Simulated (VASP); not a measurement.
# InSbO2 (P6_3/mmc) in VASP: relaxation of cell and atoms with PBE

Aim: the relaxation of cell and atoms of InSbO2 with PBE.

Program: VASP 6.6.1. These are calculated values, not measurements. Logs are shortened: lines on timing, memory, paths and dates and some standing lists are left out, and cuts for length are marked.

## Step 1: The structure

The structure is hexagonal, space group P6_3/mmc (No. 194). Conventional cell: a = 3.830 Å, b = 3.830 Å, c = 12.750 Å, α = 90.00°, β = 90.00°, γ = 120.00°. In (site symmetry -6m2) has 2 O at 2.05 Å as nearest neighbours. Around Sb (site symmetry -3m) lie 6 O at 2.49 Å. Around O (site symmetry 3m) lie 1 In at 2.05 Å.

The cell was built by a generator and needn't be a form met in nature.

## Step 2: Relaxation of cell and atoms, PBE

The input, INCAR:

```
SYSTEM = InSbO2
ALGO = Fast
EDIFF = 1E-4
EDIFFG = -0.08
ENCUT = 520
GGA = PE
IBRION = 2
ISIF = 3
ISMEAR = 0
LASPH = .TRUE.
LCHARG = .FALSE.
LREAL = .FALSE.
LWAVE = .FALSE.
NELM = 60
NSW = 24
PREC = Normal
SIGMA = 0.15
```

The input, KPOINTS:

```
k-points
0
G
  4 4 1
  0 0 0
```

The input, POSCAR:

```
InSbO2
1.0
    3.8301429100      0.0000000000      0.0000000000
   -1.9150714500      3.3170010600      0.0000000000
    0.0000000000      0.0000000000     12.7502653900
In Sb O
2 2 4
Direct
    0.3333333300      0.6666666700      0.2500000000
    0.6666666700      0.3333333300      0.7500000000
    0.0000000000      0.0000000000      0.5000000000
    0.0000000000      0.0000000000      0.0000000000
    0.3333333300      0.6666666700      0.0891770000
    0.6666666700      0.3333333300      0.5891770000
    0.6666666700      0.3333333300      0.9108230000
    0.3333333300      0.6666666700      0.4108230000
```

Potentials or basis: VASP PAW PBE potentials, release 64 (In_d, Sb, O).

Run with:

```bash
$ cat potpaw_PBE.64/In_d/POTCAR potpaw_PBE.64/Sb/POTCAR potpaw_PBE.64/O/POTCAR > POTCAR
$ mpirun -np 1 vasp_std > vasp.out
```

OUTCAR:

```text
SYSTEM = InSbO2
   EDIFF = 1E-4
   EDIFFG = -0.08
   ENCUT = 520
   GGA = PE
   IBRION = 2
   ISIF = 3
   ISMEAR = 0
   LASPH = .TRUE.
   LREAL = .FALSE.
   NELM = 60
   NSW = 24
   PREC = Normal

 ion  position               nearest neighbor table
   1  0.333  0.667  0.250-   5 2.05   8 2.05   3 3.88   4 3.88   3 3.88   4 3.88   3 3.88   4 3.88

   2  0.667  0.333  0.750-   6 2.05   7 2.05   3 3.88   4 3.88   3 3.88   4 3.88   3 3.88   4 3.88

   3  0.000  0.000  0.500-   6 2.49   8 2.49   8 2.49   6 2.49   6 2.49   8 2.49   1 3.88   2 3.88
                             1 3.88   2 3.88   1 3.88   2 3.88
   4  0.000  0.000  0.000-   5 2.49   7 2.49   5 2.49   7 2.49   7 2.49   5 2.49   1 3.88   2 3.88
                             1 3.88   2 3.88   1 3.88   2 3.88
   5  0.333  0.667  0.089-   1 2.05   4 2.49   4 2.49   4 2.49
   6  0.667  0.333  0.589-   2 2.05   3 2.49   3 2.49   3 2.49
   7  0.667  0.333  0.911-   2 2.05   4 2.49   4 2.49   4 2.49
   8  0.333  0.667  0.411-   1 2.05   3 2.49   3 2.49   3 2.49

  LATTYP: Found a hexagonal cell.
 ALAT       =     3.8301429100
 C/A-ratio  =     3.3289268024

  Lattice vectors:

 A1 = (   3.8301429100,   0.0000000000,   0.0000000000)
 A2 = (  -1.9150714500,   3.3170010600,   0.0000000000)
 A3 = (   0.0000000000,   0.0000000000,  12.7502653900)

Analysis of symmetry for initial positions (statically):
=====================================================================
 Subroutine PRICEL returns:
 Original cell was already a primitive cell.

 Routine SETGRP: Setting up the symmetry group for a
 hexagonal supercell.

 Subroutine GETGRP returns: Found 24 space group operations
 (whereof 12 operations were pure point group operations)
 out of a pool of 24 trial point group operations.

The static configuration has the point symmetry D_3d.
 The point group associated with its full space group is D_6h.

Analysis of symmetry for dynamics (positions and initial velocities):
=====================================================================
 Subroutine PRICEL returns:
 Original cell was already a primitive cell.

 Routine SETGRP: Setting up the symmetry group for a
 hexagonal supercell.

 Subroutine GETGRP returns: Found 24 space group operations
 (whereof 12 operations were pure point group operations)
 out of a pool of 24 trial point group operations.

The dynamic configuration has the point symmetry D_3d.
 The point group associated with its full space group is D_6h.

 Subroutine INISYM returns: Found 24 space group operations
 (whereof 12 operations are pure point group operations),
 and found     1 'primitive' translations
[... 103 lines left out ...]
   IALGO  =     68    algorithm
   IMIX   =      4    mixing-type and parameters
     AMIX     =   0.40;   BMIX     =  1.00
     AMIX_MAG =   1.60;   BMIX_MAG =  1.00
  volume/ion in A,a.u.               =      20.25       136.64
  Fermi-wavevector in a.u.,A,eV,Ry     =   1.175706  2.221762 18.807116  1.382284
  Thomas-Fermi vector in A             =   2.312082
   LORBIT       =      0    0 simple, 1 ext, 2 COOP (PROOUT), +10 PAW based schemes
   GGA     = PE    functional components
   LHFCALC =     F    Hartree Fock is set to
   AEXX    =    0.0000 exact exchange contribution
   IVDW    =     0    specifies the selected vdW correction
   LEPSILON=     F    determine dielectric tensor
   LRPA    =     F    only Hartree local field effects (RPA)
 conjugate gradient relaxation of ions
 non-spin polarized calculation
 RMM-DIIS sequential band-by-band and
 Gauss-broadening in eV      SIGMA  =   0.15
  energy-cutoff  :      520.00
  volume of cell :      161.99
 maximum number of plane-waves:      4400
   NGX = 15   NGY = 15   NGZ = 47

--------------------------------------- Ionic step        1  -------------------------------------------

 number of electron      60.0000042 magnetization

 Free energy of the ion-electron system (eV)
  ---------------------------------------------------
  ext. energy  EPLUGINS =         0.00000000
  ---------------------------------------------------
  free energy    TOTEN  =       -38.28202789 eV

  energy without entropy =      -38.25183234  energy(sigma->0) =      -38.26693011

------------------------ aborting loop because EDIFF is reached ----------------------------------------

  FORCE on cell =-STRESS in cart. coord.  units (eV):
  Direction    XX          YY          ZZ          XY          YZ          ZX
  --------------------------------------------------------------------------------------
  -------------------------------------------------------------------------------------
  Total       -8.9593538     -8.9593537      9.4521768     -0.0000000      0.0000000      0.0000000
  in kB      -88.6150432    -88.6150432     93.4894497     -0.0000001      0.0000000      0.0000000
  external PRESSURE =     -27.9135456 kB  Pullay stress =       0.0000000 kB
[... 107 lines left out ...]
  FREE ENERGIE OF THE ION-ELECTRON SYSTEM (eV)
  ---------------------------------------------------
  free  energy   TOTEN  =       -39.9232315980 eV

  energy  without entropy=      -39.8833892701  energy(sigma->0) =      -39.90331043

 E-fermi :   7.9041     XC(G=0): -10.1985

 val. band max:        7.8536724161   @ k =   0.0000   0.0000   0.0000
 cond. band min:       8.0680563998   @ k =   0.2500   0.2500   0.0000
 fundamental gap:      0.2143839836
 Fermi energy:         7.9041456157

 k-point     1 :       0.0000    0.0000    0.0000
  band No.  band energies     occupation
      1     -13.8473      2.00000
      2     -13.8385      2.00000
      3     -11.9459      2.00000
      4     -11.9250      2.00000
      5      -7.3916      2.00000
      6      -7.3685      2.00000
[... 145 lines left out ...]
     35      10.9192      0.00000
     36      11.0446      0.00000

[... ionic steps 4 to 10 ...]

--------------------------------------- Ionic step       11  -------------------------------------------

 number of electron      59.9999878 magnetization

------------------------ aborting loop because EDIFF is reached ----------------------------------------
[... 79 lines left out ...]
--------------------------------------- Ionic step       13  -------------------------------------------

 number of electron      59.9999864 magnetization

 Free energy of the ion-electron system (eV)
  ---------------------------------------------------
  ext. energy  EPLUGINS =         0.00000000
  ---------------------------------------------------
  free energy    TOTEN  =       -40.02814637 eV

  energy without entropy =      -39.98235322  energy(sigma->0) =      -40.00524980

 E-fermi :   6.0934     XC(G=0):  -9.8648

 val. band max:        5.8878983491   @ k =   0.2500   0.2500   0.0000
 cond. band min:       6.1068570230   @ k =   0.2500   0.2500   0.0000
 fundamental gap:      0.2189586739
 Fermi energy:         6.0933550475

 k-point     1 :       0.0000    0.0000    0.0000
  band No.  band energies     occupation
      1     -13.5109      2.00000
      2     -13.4838      2.00000
      3     -12.2655      2.00000
      4     -12.2142      2.00000
      5      -8.0628      2.00000
      6      -8.0628      2.00000
[... 180 lines left out ...]
  FREE ENERGIE OF THE ION-ELECTRON SYSTEM (eV)
  ---------------------------------------------------
  free  energy   TOTEN  =       -40.0281463732 eV

  energy  without entropy=      -39.9823532169  energy(sigma->0) =      -40.00524980

 reached required accuracy - stopping structural energy minimisation
```

CONTCAR:

```text
InSbO2
   1.00000000000000
     3.4328023361716724   -0.0000000005881669    0.0000000000000000
    -1.7164011641139056    2.9728940294613060   -0.0000000000000000
     0.0000000000000000   -0.0000000000000000   14.4629459734364278
  In              Sb              O
     2     2     4
Direct
     0.3333333300000021    0.6666666699999979    0.2500000000000000
     0.6666666699999979    0.3333333300000021    0.7500000000000000
     0.0000000000000000    1.0000000000000000    0.5000000000000000
     0.0000000000000000    1.0000000000000000    0.0000000000000000
     0.3333333300000021    0.6666666699999979    0.0791618524757604
     0.6666666699999979    0.3333333300000021    0.5791618524757604
     0.6666666699999979    0.3333333300000021    0.9208381475242396
     0.3333333300000021    0.6666666699999979    0.4208381475242396

  0.00000000E+00  0.00000000E+00  0.00000000E+00
  0.00000000E+00  0.00000000E+00  0.00000000E+00
  0.00000000E+00  0.00000000E+00  0.00000000E+00
  0.00000000E+00  0.00000000E+00  0.00000000E+00
  0.00000000E+00  0.00000000E+00  0.00000000E+00
  0.00000000E+00  0.00000000E+00  0.00000000E+00
  0.00000000E+00  0.00000000E+00  0.00000000E+00
  0.00000000E+00  0.00000000E+00  0.00000000E+00
```

Wall time 92 s (1 thread of Intel Xeon 6975P-C (Granite Rapids), shared host); peak memory 0.21 GiB.

What came out:

- Free energy: -40.0281 eV
- Relaxed volume: 18.45 Å³/atom
- Relaxed cell: a = 3.433 Å, b = 3.433 Å, c = 14.463 Å, α = 90.00°, β = 90.00°, γ = 120.00°
- Space group after relaxing (to 0.05 Å): P6_3/mmc (No. 194)
- Energy gained by relaxing: 218.3 meV/atom
- Ionic steps: 13
- Pressure after relaxing: -0.1 GPa
- Largest force after relaxing: 0.077 eV/Å
- Band gap on the k mesh: none (metal or under the smearing width)

Forces on the atoms (eV/Å):
```
In   0.000  0.000  0.000
In   0.000  0.000  0.000
Sb   0.000  0.000  0.000
Sb   0.000  0.000  0.000
O    0.000  0.000  0.077
O    0.000  0.000  0.077
O    0.000  0.000 -0.077
O    0.000  0.000 -0.077
```

Stress tensor (GPa, compression positive):
```
 0.08  0.00  0.00
 0.00  0.08  0.00
 0.00  0.00 -0.35
```

Step by step:
```
step  energy change (eV)  largest force (eV/Å)  pressure (GPa)  volume (Å³)
   1              0.0000                1.8341           -2.79       161.99
   2             -1.3767                0.0818           -2.35       153.22
   3             -1.6412                0.0536            0.42       147.86
   4             -0.8027                1.6742           13.07       136.40
   5             -1.6756                0.2539            1.24       146.13
   6             -1.6755                0.3294            2.11       145.41
   7             -1.6767                0.2947            1.82       145.77
   8             -1.7261                0.0835           -1.29       150.55
   9             -1.7275                0.1244           -0.91       149.83
  10             -1.7415                0.1061           -0.31       148.49
  11             -1.7404                0.0994            0.24       147.28
  12             -1.7426                0.1145           -0.05       147.94
  13             -1.7461                0.0772           -0.06       147.60
```

Final structure:
```xyz
8
Lattice="3.4328 0.0000 0.0000 -1.7164 2.9729 0.0000 0.0000 0.0000 14.4629" Properties=species:S:1:pos:R:3 pbc="T T T"
In    0.0000    1.9819    3.6157
In    1.7164    0.9910   10.8472
Sb   -1.7164    2.9729    7.2315
Sb   -1.7164    2.9729    0.0000
O     0.0000    1.9819    1.1449
O     1.7164    0.9910    8.3764
O     1.7164    0.9910   13.3180
O     0.0000    1.9819    6.0866
```

Caveat: the k mesh is coarse (spacing up to 0.49 Å⁻¹), so the values aren't converged; the relaxation stopped at a loose force limit of 0.08 eV/Å, so its end isn't a converged minimum. Spin-orbit coupling is left out, which matters for the levels of Sb.
